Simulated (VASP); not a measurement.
The input files of a VASP run:

### POSCAR
```
FePt
1
    2.7744000000     0.0000000000     0.0000000000
    0.0000000000     2.7744000000     0.0000000000
    0.0000000000     0.0000000000     3.7842000000
Fe Pt
1 1
Cartesian
  0.0000000000   0.0000000000   0.0000000000
  0.5000000000   0.5000000000   0.5000000000
```

**KPOINTS**
```
Automatic mesh
0
Gamma
10 10 7
0 0 0
```

**INCAR**
```
SYSTEM = FePt
PREC = Accurate
ENCUT = 400
EDIFF = 1E-6
NELM = 100
ALGO = Normal
LREAL = .FALSE.
LASPH = .TRUE.
ISMEAR = 1
SIGMA = 0.1
GGA = PE
LMAXMIX = 6
ISPIN = 2
MAGMOM = 3.0 0.0
LORBIT = 10
LWAVE = .FALSE.
LCHARG = .FALSE.
ISIF = 2
```

POTCAR, in this order: Fe Pt (PBE.64 set). Program: vasp_std.

What VASP printed:

standard output:
```
 POSCAR found type information on POSCAR FePt
 POSCAR found :  2 types and       2 ions
 Reading from existing POTCAR
 Reading from existing POTCAR
 LDA part: xc-table for (Slater+PW92), standard interpolation

 -----------------------------------------------------------------------------
|                                                                             |
|           W    W    AA    RRRRR   N    N  II  N    N   GGGG   !!!           |
|           W    W   A  A   R    R  NN   N  II  NN   N  G    G  !!!           |
|           W    W  A    A  R    R  N N  N  II  N N  N  G       !!!           |
|           W WW W  AAAAAA  RRRRR   N  N N  II  N  N N  G  GGG   !            |
|           WW  WW  A    A  R   R   N   NN  II  N   NN  G    G                |
|           W    W  A    A  R    R  N    N  II  N    N   GGGG   !!!           |
|                                                                             |
|     The distance between some ions is very small. Please check the          |
|     nearest-neighbor list in the OUTCAR file.                               |
|     I HOPE YOU KNOW WHAT YOU ARE DOING!                                     |
|                                                                             |
 -----------------------------------------------------------------------------

 POSCAR, INCAR and KPOINTS ok, starting setup
 WAVECAR not read
 entering main loop
       N       E                     dE             d eps       ncg     rms          rms(c)
DAV:   1     0.194419342144E+03    0.19442E+03   -0.98271E+03 11789   0.135E+03
DAV:   2     0.809051436597E+02   -0.11351E+03   -0.10713E+03 12320   0.319E+02
DAV:   3     0.733753340329E+02   -0.75298E+01   -0.74916E+01 14973   0.862E+01
DAV:   4     0.731809778546E+02   -0.19436E+00   -0.19434E+00 14301   0.126E+01
DAV:   5     0.731754871077E+02   -0.54907E-02   -0.54907E-02 15183   0.210E+00    0.213E+02
DAV:   6     0.101583421588E+03    0.28408E+02   -0.15227E+02 14840   0.308E+02    0.113E+02
DAV:   7     0.105720979121E+03    0.41376E+01   -0.31469E+01 12552   0.160E+02    0.606E+01
DAV:   8     0.105717079451E+03   -0.38997E-02   -0.14000E+01 14260   0.112E+02    0.411E+01
DAV:   9     0.106726029037E+03    0.10089E+01   -0.46827E+00 13356   0.607E+01    0.538E+00
DAV:  10     0.106737120394E+03    0.11091E-01   -0.43996E-01 18445   0.136E+01    0.524E+00
DAV:  11     0.106748853167E+03    0.11733E-01   -0.36647E-02 15945   0.488E+00    0.148E+00
DAV:  12     0.106750848828E+03    0.19957E-02   -0.87600E-03 16357   0.198E+00    0.501E-01
DAV:  13     0.106750846081E+03   -0.27467E-05   -0.11104E-03 16534   0.296E-01    0.261E-01
DAV:  14     0.106750852046E+03    0.59648E-05   -0.75436E-05 15649   0.179E-01    0.926E-02
DAV:  15     0.106750848297E+03   -0.37491E-05   -0.18029E-05 15093   0.507E-02    0.383E-02
DAV:  16     0.106750844833E+03   -0.34634E-05   -0.32352E-06 11115   0.230E-02    0.282E-02
DAV:  17     0.106750841022E+03   -0.38116E-05   -0.44614E-06 11950   0.218E-02    0.217E-02
DAV:  18     0.106750836490E+03   -0.45317E-05   -0.89854E-06 14722   0.306E-02    0.178E-02
DAV:  19     0.106750834049E+03   -0.24408E-05   -0.47052E-06 11204   0.220E-02    0.110E-02
DAV:  20     0.106750832220E+03   -0.18291E-05   -0.10597E-05 14821   0.326E-02    0.442E-03
DAV:  21     0.106750831976E+03   -0.24408E-06   -0.81825E-07  6237   0.887E-03
   1 F= 0.10675083E+03 E0= 0.10675091E+03  d E =-.248793E-03  mag=     0.0007
```

OUTCAR:
```
------------------------ aborting loop because EDIFF is reached ----------------------------------------
  FORCE on cell =-STRESS in cart. coord.  units (eV):
  Direction    XX          YY          ZZ          XY          YZ          ZX
  --------------------------------------------------------------------------------------
  Total      175.4254856    175.4254856    163.6587354    167.7600057    167.4689431    167.4689407
  in kB     9649.1939722   9649.1939722   9001.9695665   9227.5579548   9211.5482024   9211.5480656
  external PRESSURE =    9433.4525037 kB  Pullay stress =       0.0000000 kB
  volume of cell :       29.13
      direct lattice vectors                 reciprocal lattice vectors
     2.774400000  0.000000000  0.000000000     0.360438293  0.000000000  0.000000000
     0.000000000  2.774400000  0.000000000     0.000000000  0.360438293  0.000000000
     0.000000000  0.000000000  3.784200000     0.000000000  0.000000000  0.264256646
 POSITION                                       TOTAL-FORCE (eV/Angst)
 -----------------------------------------------------------------------------------
      0.00000      0.00000      0.00000      -334.263769   -334.263769   -333.081561
      0.50000      0.50000      0.50000       334.263769    334.263769    333.081561
 -----------------------------------------------------------------------------------
    total drift:                                0.001759      0.001759      0.002268
  FREE ENERGIE OF THE ION-ELECTRON SYSTEM (eV)
  ---------------------------------------------------
  free  energy   TOTEN  =       106.7508319760 eV

  energy  without entropy=      106.7510807686  energy(sigma->0) =      106.75091491

 total charge

# of ion       s       p       d       tot
------------------------------------------
    1        1.616   1.803   8.713  12.132
    2        3.712   4.406   7.887  16.005
--------------------------------------------------
tot          5.328   6.209  16.600  28.137

 magnetization (x)

# of ion       s       p       d       tot
------------------------------------------
    1        0.000   0.000   0.001   0.001
    2        0.000   0.000   0.001   0.001
--------------------------------------------------
tot          0.000   0.000   0.001   0.001
```
(Selected blocks of OUTCAR.)

From input and log, find the fault in this run and mend it.

The cause: fractional coordinates stand under the word Cartesian. The run ends without an error. Against the sound run, the energy per atom (σ→0) goes up by 60.765 eV/atom; the pressure goes up by 950.98 GPa; the largest force rises by 578.280 eV/Å; the cell moment decreases by 3.38 μB. To mend it, correct POSCAR.
POSCAR:
```
FePt
1
    2.7744000000     0.0000000000     0.0000000000
    0.0000000000     2.7744000000     0.0000000000
    0.0000000000     0.0000000000     3.7842000000
Fe Pt
1 1
Direct
  0.0000000000   0.0000000000   0.0000000000
  0.5000000000   0.5000000000   0.5000000000
```
The mended run (PBE GGA, plane waves, VASP's PBE PAW potentials (set 64)) converges, and its OSZICAR ends with
```
   1 F= -.14778185E+02 E0= -.14778436E+02  d E =0.753558E-03  mag=     3.3828
```

The compound is FePt in the L1_0 structure. The cell was not relaxed at this level, atoms are displaced from their ideal sites.
